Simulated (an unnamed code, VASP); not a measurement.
# Te2Pt in two plane-wave programs, part 2 of 2

Aim: how closely do two programs agree when they are given the same cell, functional and k mesh? The cell is taken from a series of runs on this material, whose earlier steps may have relaxed, scaled, displaced or heated it; both programs get it as it stands.

VASP 6.6.1 and the unnamed code.

So far: The starting structure; VASP: zone-centre phonons, PBE.

**3. The unnamed code: zone-centre phonons, PBE**

Level of this step: the unnamed code beside VASP: Kohn-Sham DFT, plane waves, PBE (unnamed code).

The unnamed code runs on its PAW soft_1 files.

The same cell, functional, mesh and smearing now go to the unnamed code, which takes its cutoff from its data sets.

Contents of input.yaml:

```yaml
crystal:
  lattice:
    - [4.020684693, 0.0, 0.0]
    - [-2.0103423465, 3.3805971697, 0.0]
    - [0.0, 0.0, 31.0]
  atoms:
    - { symbol: Pt, position: [0.3293463112, 0.6586926225, 0.3225806452] }
    - { symbol: Te, position: [0.6686601777, 0.3373203554, 0.3714572591] }
    - { symbol: Te, position: [0.6686601777, 0.3373203554, 0.2737040313] }
  periodic: [true, true, false]
kpoints:
  mp_grid: { grid: [12, 12, 1] }
hamiltonian:
  xc: pbe
  pseudopotentials: { kind: paw, paw: { folder: soft_1 } }
scf:
  occupations: { method: methfessel_paxton, width: 0.2 }
output:
  eigenvalues: true
phonons:
  method: dfpt
```

The run is started by

```bash
$ dft run input.yaml --threads 4 --pin off --max-ram 16384MiB --backend cpu --events-out ev --progress --plain --runs-dir out
```

Numbers of over 12 decimals in the logs are rounded to 6 here.

Output:

```text
Warning: crystal.symmetry: narrowed to the stabiliser of the run's FFT grids — unitary ops 4 → 2. A phonons.method: dfpt run fills in the rows of the dynamical matrix that it does not solve by its symmetry operations, which is exact only for operations that map its FFT grids onto themselves: filled in by any other, the frequencies could depend on the order in which like atoms are typed, or, by more than the grids' own error, on where the crystal sits among the grids' points. Excluded: 2 operations. The run can therefore solve more perturbations, solve them on more k-points, or both, and cost more. [rest of the remark cut]
Engine: dft, aarch64-unknown-linux-gnu
Pseudopotentials: kind: paw
Pseudopotential: Pt, paw, valence charge 18, recommended cutoff 420 eV (normal), soft_1/Pt.paw
Pseudopotential: Te, paw, valence charge 16, recommended cutoff 420 eV (normal), soft_1/Te.paw
Functional definition: PBE
  parameter kappa = 0.804
  parameter beta = 0.066725
  exchange = pbe_x(kappa = kappa, mu = beta*pi^2/3)
  correlation = pbe_c(beta = beta)
Crystal: 3 atoms, lattice volume = 421.362 Å³
Basis set: ecut = 420 eV, 8319 PW (Γ), exchange–correlation on 54×54×432 points (8 copies of the dense FFT grid, shifted against one another)
Bands: 30, of which v1, the nominal top of the filled ones, is band 25 counted from 1 (24 counted from 0)
Symmetry: 4 space group operations
k-points: 43 of 144 (irreducible under 2 space group operations, time reversal used)
Non-local potential: Pt, projectors of the file, l = 0: 3, l = 1: 2, l = 2: 2, l = 3: 1
Non-local potential: Te, projectors of the file, l = 0: 2, l = 1: 2, l = 2: 2, l = 3: 1
PAW form: soft (Blöchl's): semilocal exchange-correlation on the pseudo side does not see the compensation charge
PAW one-centre angular grid: Pt, 590 points (default); XC on 64 Gauss nodes
PAW one-centre angular grid: Te, 590 points (default); XC on 64 Gauss nodes
Initial density: superposition of atomic densities (neutral atoms: chi_scale 0, normalization atom)
Initial wavefunctions: pseudopotential atomic-orbital guess
Functional: x = pbe(κ = 0.804, μ = 0.219515), c = pbe(β = 0.066725)
iter 1 solved again at ethr=2.42e-3 eV; its pass at ethr=3.10e-3 eV (dr2=1.21e0 eV) is discarded
SCF iter   1: F=—  HF=-26485.277509 eV  |F-HF|=—  |Δ(HF+E_count)|=         —  Δρ=1.88e-2  dr2=1.23e0  ethr=2.42e-3  ⟨swp⟩=1.5  Hψ=10441  notcnv=0
preconditioner: auto → LDOS  [metal: Δε(μ)=0.049 eV  Ē_g=7.958 eV  σ=0.200 eV  W_gap=0.20  n_scr=48 (ndim 8)  ℏωp=8.5 eV  f_vac=0.767  D(μ)=2.47/eV (n_scr^D=10)  β→1.0]
SCF iter   2: F=—  HF=-26485.068065 eV  |F-HF|=—  |Δ(HF+E_count)|=   2.09e-1  S|Δr|=    0.00e0  Δρ=8.08e-3  dr2=2.52e-1  ethr=2.42e-3  ⟨swp⟩=3.5  Hψ=3253  notcnv=0
SCF iter   3: F=—  HF=-26484.998061 eV  |F-HF|=—  |Δ(HF+E_count)|=   7.00e-2  S|Δr|=    0.00e0  Δρ=1.94e-3  dr2=2.38e-2  ethr=5.04e-4  ⟨swp⟩=3.0  Hψ=3342  notcnv=0  defer=1
SCF iter   4: F=—  HF=-26484.992107 eV  |F-HF|=—  |Δ(HF+E_count)|=   5.95e-3  S|Δr|=    0.00e0  Δρ=4.77e-4  dr2=1.17e-3  ethr=4.76e-5  ⟨swp⟩=3.1  Hψ=2688  notcnv=0  defer=1
SCF iter   5: F=—  HF=-26484.992006 eV  |F-HF|=—  |Δ(HF+E_count)|=   1.01e-4  S|Δr|=    0.00e0  Δρ=1.20e-4  dr2=2.43e-4  ethr=2.34e-6  ⟨swp⟩=3.0  Hψ=2700  notcnv=0  defer=1
SCF iter   6: F=—  HF=-26484.992017 eV  |F-HF|=—  |Δ(HF+E_count)|=   1.14e-5  S|Δr|=    0.00e0  Δρ=4.17e-5  dr2=1.80e-5  ethr=4.86e-7  ⟨swp⟩=3.0  Hψ=2113  notcnv=0  defer=1
SCF iter   7: F=—  HF=-26484.992006 eV  |F-HF|=—  |Δ(HF+E_count)|=   1.13e-5  S|Δr|=    0.00e0  Δρ=1.18e-5  dr2=1.79e-6  ethr=3.60e-8  ⟨swp⟩=3.4  Hψ=2841  notcnv=0  defer=1
SCF iter   8: F=—  HF=-26484.992116 eV  |F-HF|=—  |Δ(HF+E_count)|=   1.10e-4  S|Δr|=    0.00e0  Δρ=2.77e-6  dr2=6.83e-8  ethr=3.57e-9  ⟨swp⟩=3.9  Hψ=2905  notcnv=0  defer=1
SCF iter   9: F=—  HF=-26484.992116 eV  |F-HF|=—  |Δ(HF+E_count)|=   7.75e-8  S|Δr|=    0.00e0  Δρ=9.21e-7  dr2=4.47e-9  ethr=1.37e-10  ⟨swp⟩=3.8  Hψ=2900  notcnv=0  defer=1
SCF iter  10: F=—  HF=-26484.992116 eV  |F-HF|=—  |Δ(HF+E_count)|=   1.32e-8  S|Δr|=    0.00e0  Δρ=3.03e-7  dr2=6.94e-10  ethr=8.93e-12  ⟨swp⟩=3.3  Hψ=2835  notcnv=0  defer=1
SCF iter  11: F=—  HF=-26484.992116 eV  |F-HF|=—  |Δ(HF+E_count)|=   4.02e-9  S|Δr|=    0.00e0  Δρ=1.03e-7  dr2=7.13e-11  ethr=1.39e-12  ⟨swp⟩=3.4  Hψ=2591  notcnv=0  defer=1
SCF iter  12: F=-26484.992116 eV  HF=-26484.992116 eV  |F-HF|=1.24e-10  |Δ(HF+E_count)|=   1.91e-9  S|Δr|=    0.00e0  Δρ=4.07e-8  dr2=9.59e-12  ethr=1.00e-12  ⟨swp⟩=16.4  Hψ=10071  notcnv=0
SCF 1 converged in 12 iterations: F = -26484.992116 eV  dr2 = 9.59e-12
  greatest PAW one-centre occupation: 1.000 electrons in one spin orbital (limit 2), on the Pt atom at site 0 (counted from 0), in its partial waves of l = 0
DFPT response loops at Γ: preconditioner auto → none (partly filled bands, converged f_vac=0.770); β = 0.50; Broyden in place of MSR1
SCF converged after 12 iterations
Stability not checked: this state was not tested for a lower state beside it, because cold or Methfessel-Paxton smearing, or corrected tetrahedra, fill the levels in a way that the test cannot read (fill_not_monotonic; see scf.lower_state_search)
Free energy (F): -26484.992116 eV
Harris-Foulkes:  -26484.992116 eV  (|F-HF|=1.24e-10)
Internal energy: -26484.985310 eV  (E = F + TS)
E sigma→0 (E₀):  -26484.990415 eV
Entropy (-TS):   -0.006806 eV (-2.269 meV/atom)
Fermi energy:    -3.996112 eV
Step filling:    the computed levels leave a gap of 0.0206 eV = 0.1 smearing widths at the electron count; against every level under it full and every level over it empty, smearing changes F+E_penalty+E_count by -1.130 meV and its σ→0 estimate by +0.571 meV
--- Per-component energies (eV) ---
  E_band       = -1583.038025
  E_kinetic    = 940.303452
  E_local      = -109207.030699  (includes V_loc(G=0)·N_el)
  E_nonlocal   = 333.771056
  E_hartree    = 53964.955872
  E_xc         = -476.363705
  E_vxc        = -473.863501  (∫ρ·V_xc dr)
  E_paw        = -18824.522244  (= ΣΔE_a)
  E_vpaw       = -1106.131383  (= ΣTr[D̂ρ^β])
  E_aug_tail   = 0.001278  (compensation charges beyond the density's cutoff)
  E_ewald      = 46783.899679
  E_smearing   = -0.006806  (= −TS)
  E_closure    = -0.000000  (closes the sum)
  Σ components = -26484.992116   (vs F -26484.992116, Δ=0.00e0)
--- Band table (eV; the first three rows and the last of 43) ---
  k-point 0: bands = [... 21 lower, -6.6362, -5.0759, -3.4566, -3.2607, -3.2447, -3.2031, -1.8063 (-1.8063°), -0.5294, ... 1 higher]
  k-point 1: bands = [... 21 lower, -6.6913, -4.9991, -3.6846, -3.6449, -3.5911, -3.2119, -1.3334 (-1.3334°), -0.4410, ... 1 higher]
  k-point 2: bands = [... 21 lower, -6.8627, -4.9698, -4.4382, -4.1105, -4.0741, -3.1295, -0.7805 (-0.7805°), -0.2240, ... 1 higher]
  k-point 42: bands = [... 21 lower, -7.4773, -6.8772, -6.5301, -5.4046, -3.8925, -2.7974, -0.7580, 0.7035, ... 1 higher]
  ° read free of the cell's end (the report's vacuum.weakly_bound_levels)
--- Phonons (Γ-DFPT): 9 representative perturbations + reference, on 43 of 144 k-points (Σ response iterations 43) ---
  ASR residual: 1.289e-4 → 0.000e0 eV/Å²; symmetrization residual: 3.320e-5 eV/Å²
  The last average, over the group as it would stand without the narrowing to the FFT grids, took up to 1.216e-5 eV/Å² of the zone centre's force constants
  ASR residual per site (eV/Å²): 1.29e-4 5.98e-6 2.26e-5
  Γ frequencies (cm⁻¹): 0.00 0.00 0.00 85.69 86.78 108.71 109.62 114.16 152.51
  non-analytic LO–TO correction: not included (Born effective charges unavailable; polar crystals: no LO–TO splitting at Γ)
```

Run time: 3.3 min. Hardware: 4 threads of Arm Neoverse V1, shared host; peak memory 2 GiB.

The column dr2 measures how far the density is from self-consistency, as an energy; F and HF (Harris–Foulkes) agree once it is small.

**4. Side by side**

Known differences besides the potentials themselves: the unnamed code cuts the interaction across the vacuum, VASP repeats the sheet without a dipole correction; the data sets hold 50 valence electrons in the unnamed code (on its PAW soft_1 files) and 22 in VASP; the cutoff is 420 eV in the unnamed code and 500 eV in VASP. Total energies have different zeros and are not compared.

The two programs side by side:

```
             quantity  unnamed  VASP  difference
optical mode 1 (cm⁻¹)    85.7   85.6     +0.05 %
optical mode 2 (cm⁻¹)    86.8   86.8     -0.01 %
optical mode 3 (cm⁻¹)   108.7  108.8     -0.06 %
optical mode 4 (cm⁻¹)   109.6  109.7     -0.10 %
optical mode 5 (cm⁻¹)   114.2  113.8     +0.34 %
optical mode 6 (cm⁻¹)   152.5  153.4     -0.59 %
```

Modes are paired by rising frequency, not by their patterns, so a pair may set unlike modes beside each other; they are those without the splitting of longitudinal modes. Where the cell holds vacuum, a pressure given here is an average over it and none of the material.

**5. Outcome**

| Item | Value |
| --- | --- |
| r.m.s. difference of the optical zone-centre modes, each program's sorted by frequency (zone-centre phonons, PBE) | 0.40 cm⁻¹ |
| difference in optical mode 6 (zone-centre phonons, PBE) | -0.6 % |

In words: The r.m.s. difference of the optical zone-centre modes, each program's sorted by frequency is 0.40 cm⁻¹ (zone-centre phonons, PBE). The data sets hold unlike numbers of valence electrons (50 in the unnamed code and 22 in VASP), so part of the differences may come from the potentials. Among the rows given in per cent, the largest difference of the zone-centre phonons, PBE pair is in optical mode 6, -0.6 %. How closely two codes agree says nothing of how well the functional describes the real material.

[Lines on the potential files, build, host, timing and source positions are cut from VASP's logs without a mark.]

[Logs are printed without paths, hosts, clocks, repeated set-up lines and the standing remarks that a program may print on its own settings, such as how far it seeks lower states.]

[Hosts, paths, dates, database ids (printed as entryN), source tags and the programs' standing remarks are cut or masked in the printed files.]

[VASP runs that did not converge can be left out without a line of their own.]
